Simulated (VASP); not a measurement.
All values below come from LDA (Ceperley-Alder, Perdew-Zunger) + U (Dudarev), VASP's LDA PAW potentials (set 64) (plane waves; VASP).

VASP ran on this input.

**INCAR**
```
! general
SYSTEM   = MnTlCl3
PREC     = Accurate
ENCUT    = 300
LREAL    = .FALSE.
LASPH    = .TRUE.

! electronic loop
EDIFF    = 1E-6
NELM     = 100
ALGO     = Normal
LMAXMIX  = 4

! smearing
ISMEAR   = -1
SIGMA    = 0.02

! spin
ISPIN    = 2

! DFT+U
LDAU     = .TRUE.
LDAUTYPE = 2
LDAUL    = 2 -1 -1
LDAUU    = 7.0 0 0
LDAUJ    = 0 0 0

! ions
ISIF     = 2

! output
LWAVE    = .FALSE.
LCHARG   = .FALSE.
LORBIT   = 11
```

File KPOINTS:
```
Automatic
0
Gamma
  3 3 3
0 0 0
```

POSCAR:
```
MnTlCl3
1
    5.0692700000     0.0000000000     0.0000000000
    0.0000000000     5.0692700000     0.0000000000
    0.0000000000     0.0000000000     5.0692700000
Mn Tl Cl
1 1 3
Direct
  0.5001610000   0.5079440000   0.5070570000
 -0.0058770000  -0.0083350000  -0.0006000000
  0.0083180000   0.5123900000   0.5060010000
  0.5208940000  -0.0149360000   0.4998440000
  0.4765040000   0.5029360000  -0.0123020000
```

POTCAR, in this order: Mn_pv Tl_d Cl (LDA.64 set). Program: vasp_std. The INCAR's line for the spin-polarised start is left out here.

Output

### OSZICAR
```
       N       E                     dE             d eps       ncg     rms          rms(c)
DAV:   1     0.280572930227E+03    0.28057E+03   -0.18313E+04  1904   0.958E+02
DAV:   2     0.109650784343E+01   -0.27948E+03   -0.26499E+03  2010   0.278E+02
DAV:   3    -0.200689647611E+02   -0.21165E+02   -0.21015E+02  1974   0.787E+01
DAV:   4    -0.204099750744E+02   -0.34101E+00   -0.34079E+00  1852   0.111E+01
DAV:   5    -0.204163913203E+02   -0.64162E-02   -0.64160E-02  1972   0.156E+00    0.125E+01
DAV:   6    -0.213689996845E+02   -0.95261E+00   -0.11777E+01  2004   0.251E+01    0.119E+01
DAV:   7    -0.220076634994E+02   -0.63866E+00   -0.15489E+00  1740   0.825E+00    0.678E+00
DAV:   8    -0.220504635949E+02   -0.42800E-01   -0.22871E-01  1952   0.441E+00    0.519E+00
DAV:   9    -0.220788552800E+02   -0.28392E-01   -0.65857E-02  1734   0.193E+00    0.660E-01
DAV:  10    -0.220975464488E+02   -0.18691E-01   -0.13982E-02  1930   0.116E+00    0.276E-01
DAV:  11    -0.221057152378E+02   -0.81688E-02   -0.44433E-03  1826   0.796E-01    0.212E-01
DAV:  12    -0.221058603005E+02   -0.14506E-03   -0.43452E-04  1848   0.113E-01    0.939E-02
DAV:  13    -0.221059855348E+02   -0.12523E-03   -0.39916E-05  1770   0.725E-02    0.315E-02
DAV:  14    -0.221060175895E+02   -0.32055E-04   -0.21002E-05  1820   0.368E-02    0.103E-02
DAV:  15    -0.221060176305E+02   -0.41036E-07   -0.75358E-06  1598   0.155E-02
   1 F= -.22106018E+02 E0= -.22106018E+02  d E =-.107956E-11  mag=     5.0000
```

### OUTCAR
```
------------------------ aborting loop because EDIFF is reached ----------------------------------------
  FORCE on cell =-STRESS in cart. coord.  units (eV):
  Direction    XX          YY          ZZ          XY          YZ          ZX
  --------------------------------------------------------------------------------------
  Total       -2.7240677     -2.5020664     -2.5716205      0.0029265     -0.0665911      0.0356964
  in kB      -33.5036567    -30.7732348    -31.6286889      0.0359935     -0.8190127      0.4390347
  external PRESSURE =     -31.9685268 kB  Pullay stress =       0.0000000 kB
  volume of cell :      130.27
      direct lattice vectors                 reciprocal lattice vectors
     5.069270000  0.000000000  0.000000000     0.197267062  0.000000000  0.000000000
     0.000000000  5.069270000  0.000000000     0.000000000  0.197267062  0.000000000
     0.000000000  0.000000000  5.069270000     0.000000000  0.000000000  0.197267062
 POSITION                                       TOTAL-FORCE (eV/Angst)
 -----------------------------------------------------------------------------------
      2.53545      2.57491      2.57041         0.127695     -0.412786     -0.329264
      5.03948      5.02702      5.06623         0.001582     -0.042699     -0.012445
      0.04217      2.59744      2.56506        -0.253187     -0.112753     -0.095414
      2.64055      4.99356      2.53384         0.006000      0.656099     -0.076437
      2.41553      2.54952      5.00691         0.117910     -0.087861      0.513559
 -----------------------------------------------------------------------------------
    total drift:                               -0.000356     -0.001357     -0.001428
  FREE ENERGIE OF THE ION-ELECTRON SYSTEM (eV)
  ---------------------------------------------------
  free  energy   TOTEN  =       -22.1060176305 eV

  energy  without entropy=      -22.1060176305  energy(sigma->0) =      -22.10601763

 total charge

# of ion       s       p       d       tot
------------------------------------------
    1        0.204   6.159   4.898  11.261
    2        1.310   0.077   9.649  11.036
    3        1.590   3.523   0.000   5.112
    4        1.590   3.525   0.000   5.115
    5        1.590   3.524   0.000   5.114
--------------------------------------------------
tot          6.283  16.808  14.547  37.638

 magnetization (x)

# of ion       s       p       d       tot
------------------------------------------
    1        0.029   0.025   4.610   4.664
    2       -0.000   0.001  -0.000   0.001
    3        0.004   0.018   0.000   0.022
    4        0.004   0.018   0.000   0.022
    5        0.004   0.018   0.000   0.022
--------------------------------------------------
tot          0.041   0.080   4.610   4.731
```
(Selected blocks of OUTCAR.)

At this cut-off the stress carries a Pulay error, which pulls relaxed volumes low. The run has a spin-polarised start. Other spin orders were not tried in this run.

The structure comes from a computed database's MnTlCl3 entry; how it stands against other phases isn't given here. The cell was not relaxed at this level, atoms are displaced from their ideal sites. The run is one of a series of settings (LDAU = .TRUE., LDAUJ = 0 0 0, LDAUL = 2 -1 -1, LDAUTYPE = 2, LDAUU = 7.0 0 0 against the base run), some of them coarse on purpose.
